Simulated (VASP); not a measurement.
OSZICAR of a VASP run on Ni:

OSZICAR:
```
       N       E                     dE             d eps       ncg     rms          rms(c)
DAV:   1    -0.723972096606E+02   -0.72397E+02   -0.39188E-02  7846   0.294E+00    0.251E+00
DAV:   2    -0.741795864787E+02   -0.17824E+01   -0.38552E+00  7644   0.338E+01    0.216E+01
DAV:   3    -0.725125555220E+02    0.16670E+01   -0.35969E+00  7278   0.296E+01    0.742E+00
DAV:   4    -0.723754660616E+02    0.13709E+00   -0.29420E-01  7352   0.824E+00    0.148E+00
DAV:   5    -0.723786355374E+02   -0.31695E-02   -0.52166E-02  7766   0.277E+00    0.110E+00
DAV:   6    -0.723786714372E+02   -0.35900E-04   -0.18637E-02  6792   0.192E+00    0.774E-01
DAV:   7    -0.723781626162E+02    0.50882E-03   -0.45370E-03  6716   0.102E+00    0.489E-01
DAV:   8    -0.723780031983E+02    0.15942E-03   -0.13835E-03  6948   0.533E-01    0.287E-01
DAV:   9    -0.723780543799E+02   -0.51182E-04   -0.10856E-03  7130   0.509E-01    0.274E-01
DAV:  10    -0.723779612416E+02    0.93138E-04   -0.57839E-04  7770   0.346E-01    0.763E-02
DAV:  11    -0.723780199853E+02   -0.58744E-04   -0.22365E-04  7660   0.243E-01    0.979E-02
DAV:  12    -0.723780598890E+02   -0.39904E-04   -0.10798E-04  6956   0.162E-01    0.236E-02
DAV:  13    -0.723781116774E+02   -0.51788E-04   -0.21622E-05  7072   0.489E-02    0.231E-02
DAV:  14    -0.723781428529E+02   -0.31176E-04   -0.32718E-06  4794   0.217E-02    0.136E-02
DAV:  15    -0.723781583511E+02   -0.15498E-04   -0.15651E-06  4204   0.168E-02    0.537E-03
DAV:  16    -0.723781491682E+02    0.91829E-05   -0.86743E-07  4134   0.647E-03    0.363E-03
DAV:  17    -0.723781410982E+02    0.80700E-05   -0.19599E-07  3978   0.419E-03    0.227E-03
DAV:  18    -0.723781356519E+02    0.54462E-05   -0.12848E-07  3854   0.198E-03    0.178E-03
DAV:  19    -0.723781349366E+02    0.71539E-06   -0.71969E-08  3908   0.190E-03
   1 F= -.72378135E+02 E0= -.72379793E+02  d E =0.497272E-02  mag=     9.4596
```

Which electronic solver shows in the log?

It is blocked Davidson (ALGO = Normal, or the opening steps of other solvers). The INCAR had ALGO = Normal.

How was spin treated?

Collinear spin (ISPIN = 2): the summary line carries one mag value, 9.46 μB in the cell.

Can the final energy be trusted as converged?

The run converged. It stopped with EDIFF = 1E-6, NELM = 100 (PBE GGA, plane waves, VASP's PBE PAW potentials (set 64)).

The cell is a thin slab with vacuum, built from Ni (fcc): (211) face.
